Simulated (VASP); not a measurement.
These are PBE GGA, VASP's PBE PAW potentials (set 64) (plane waves; VASP 6.6.1) values and carry that method's errors.

A VASP calculation is set up with these files.

File POSCAR:
```
Al
2.8736690
  0.0000000000   0.6995085377   0.7146244052
  0.7121328170   0.0000000000   0.7146244052
  0.7121328170   0.6995085377   0.0000000000
Al
1
Cart
  0.0000000000   0.0000000000   0.0000000000
```

INCAR:
```
LREAL=.False.   # projection in real space or not
SYSTEM=Al
NELM=100
KGAMMA=.True.
SIGMA=0.1   # width (eV)
LWAVE=.False.
ENCUT=400
LCHARG=.False.
KSPACING=0.8
PREC=Accurate
LASPH=.True.
ALGO=Normal   # blocked Davidson
EDIFF=1E-6   # SCF stop (eV)
ISMEAR=1
GGA=PE   # PBE
ISIF=2   # forces and stress, cell fixed
```

POTCAR, in this order: Al (PBE.64 set). Program: vasp_std.

The resulting files:

**OUTCAR**
```
 ion  position               nearest neighbor table
   1  0.000  0.000  0.000-
  LATTYP: Found a face centered orthorhombic cell.
 ALAT       =     4.0203120000
 B/A-ratio  =     1.0180473555
 C/A-ratio  =     1.0216092681
 Subroutine PRICEL returns:
 Original cell was already a primitive cell.
 Subroutine GETGRP returns: Found  8 space group operations
The static configuration has the point symmetry D_2h.
The dynamic configuration has the point symmetry D_2h.
 Subroutine INISYM returns: Found  8 space group operations
 Subroutine IBZKPT returns following result:
 Found     18 irreducible k-points:

 Following reciprocal coordinates:
            Coordinates               Weight
  0.000000  0.000000  0.000000      1.000000
  0.250000  0.000000  0.000000      8.000000
  0.500000  0.000000  0.000000      4.000000
  0.250000  0.250000  0.000000      2.000000
  0.500000  0.250000  0.000000      8.000000
 -0.250000  0.250000 -0.000000      4.000000
  0.500000  0.500000  0.000000      1.000000
  0.250000  0.000000  0.250000      2.000000
  0.500000  0.000000  0.250000      8.000000
 -0.250000  0.000000  0.250000      4.000000
  0.000000  0.250000  0.250000      2.000000
  0.500000  0.250000  0.250000      4.000000
 -0.250000  0.250000  0.250000      8.000000
 -0.250000  0.500000  0.250000      2.000000
  0.500000 -0.250000  0.250000      2.000000
  0.500000  0.000000  0.500000      1.000000
 -0.250000  0.250000  0.500000      2.000000
  0.000000  0.500000  0.500000      1.000000
   k-points           NKPTS =     18   k-points in BZ     NKDIM =     18   number of bands    NBANDS=      5
   number of dos      NEDOS =    301   number of ions     NIONS =      1
   total plane-waves  NPLWV =   8000
   dimension x,y,z NGX =    20 NGY =   20 NGZ =   20
   dimension x,y,z NGXF=    40 NGYF=   40 NGZF=   40
   ions per type =               1
   PREC   = accura    normal or accurate (medium, high low for compatibility)
   ISTART =      0    job   : 0-new  1-cont  2-samecut
   ICHARG =      2    charge: 1-file 2-atom 10-const
   ISPIN  =      1    spin polarized calculation?
   LNONCOLLINEAR =      F non collinear calculations
   LSORBIT =      F    spin-orbit coupling
   INIWAV =      1    electr: 0-lowe 1-rand  2-diag
   ENCUT  =  400.0 eV  29.40 Ry    5.42 a.u.   4.69  4.73  4.68*2*pi/ulx,y,z
   NELM   =    100;   NELMIN=  2; NELMDL= -5     # of ELM steps
   EDIFF  = 0.1E-05   stopping-criterion for ELM
   LREAL  =      F    real-space projection
   NLSPLINE    = F    spline interpolate recip. space projectors
   LMAXMIX     =    2 max onsite mixed and CHGCAR
   VOSKOWN=      0    Vosko Wilk Nusair interpolation
   EDIFFG = 0.1E-04   stopping-criterion for IOM
   NSW    =      0    number of steps for IOM
   NBLOCK =      1;   KBLOCK =      1    inner block; outer block
   IBRION =     -1    ionic relax: 0-MD 1-quasi-New 2-CG
   NFREE  =      0    steps in history (QN), initial steepest desc. (CG)
   ISIF   =      2    stress and relaxation
   ISYM   =      2    0-nonsym 1-usesym 2-fastsym
   TEIN   =    0.0    initial temperature
   TEBEG  =    0.0;   TEEND  =   0.0 temperature during run
   SMASS  =  -3.00    Nose mass-parameter (am)
   PSTRESS=    0.0 pullay stress
   NELECT =       3.0000    total number of electrons
   EFERMI =   0.00;   METHOD = LEGACY
   ISMEAR =     1;   SIGMA  =   0.10  broadening in eV -4-tet -1-fermi 0-gaus
   IALGO  =     38    algorithm
   LDIAG  =      T    sub-space diagonalisation (order eigenvalues)
   IMIX   =      4    mixing-type and parameters
     AMIX     =   0.40;   BMIX     =  1.00
     AMIX_MAG =   1.60;   BMIX_MAG =  1.00
     AMIN     =   0.10
...
```

OSZICAR:
```
       N       E                     dE             d eps       ncg     rms          rms(c)
DAV:   1    -0.213622556470E+01   -0.21362E+01   -0.69519E+02   220   0.247E+02
DAV:   2    -0.346748843396E+01   -0.13313E+01   -0.11479E+01   245   0.261E+01
DAV:   3    -0.347725938493E+01   -0.97710E-02   -0.97701E-02   240   0.247E+00
DAV:   4    -0.347729807858E+01   -0.38694E-04   -0.38693E-04   220   0.150E-01
DAV:   5    -0.347729837980E+01   -0.30122E-06   -0.30160E-06   260   0.134E-02    0.131E+00
DAV:   6    -0.346500262574E+01    0.12296E-01   -0.15677E-03   235   0.310E-01    0.767E-01
DAV:   7    -0.345565977474E+01    0.93429E-02   -0.49702E-03   250   0.510E-01    0.145E-01
DAV:   8    -0.345565947667E+01    0.29807E-06   -0.20190E-05   235   0.473E-02    0.866E-03
DAV:   9    -0.345565761271E+01    0.18640E-05   -0.12896E-06   235   0.781E-03    0.107E-03
DAV:  10    -0.345565724680E+01    0.36591E-06   -0.66951E-09   165   0.902E-04
   1 F= -.34556572E+01 E0= -.34539314E+01  d E =-.517769E-02
```

### OUTCAR
```
------------------------ aborting loop because EDIFF is reached ----------------------------------------
  FORCE on cell =-STRESS in cart. coord.  units (eV):
  Direction    XX          YY          ZZ          XY          YZ          ZX
  --------------------------------------------------------------------------------------
  Total       -0.0837009     -0.4151430      0.1896473      0.0000000      0.0000000      0.0000000
  in kB       -7.9372252    -39.3673523     17.9839571      0.0000000      0.0000000      0.0000000
  external PRESSURE =      -9.7735401 kB  Pullay stress =       0.0000000 kB
  volume of cell :       16.90
      direct lattice vectors                 reciprocal lattice vectors
     0.000000000  2.010156000  2.053594000    -0.244327450  0.248736914  0.243475585
     2.046434000  0.000000000  2.053594000     0.244327450 -0.248736914  0.243475585
     2.046434000  2.010156000  0.000000000     0.244327450  0.248736914 -0.243475585
 POSITION                                       TOTAL-FORCE (eV/Angst)
 -----------------------------------------------------------------------------------
      0.00000      0.00000      0.00000         0.000000      0.000000      0.000000
 -----------------------------------------------------------------------------------
    total drift:                                0.000000      0.000000     -0.000000
  FREE ENERGIE OF THE ION-ELECTRON SYSTEM (eV)
  ---------------------------------------------------
  free  energy   TOTEN  =        -3.4556572468 eV

  energy  without entropy=       -3.4504795582  energy(sigma->0) =       -3.45393135
```
(Selected blocks of OUTCAR.)

The crystal is fcc Al with its cell strained to face-centred orthorhombic. The cell was not relaxed at this level. The run is one of a series of settings (KGAMMA = .TRUE., KSPACING = 0.8, KPOINTS file removed against the base run), some of them coarse on purpose. Here KSPACING gives only a 4×4×4 k-mesh, against 14×14×14 in the base run, which is too coarse for a metal: the energy and stress are not converged with k-points.
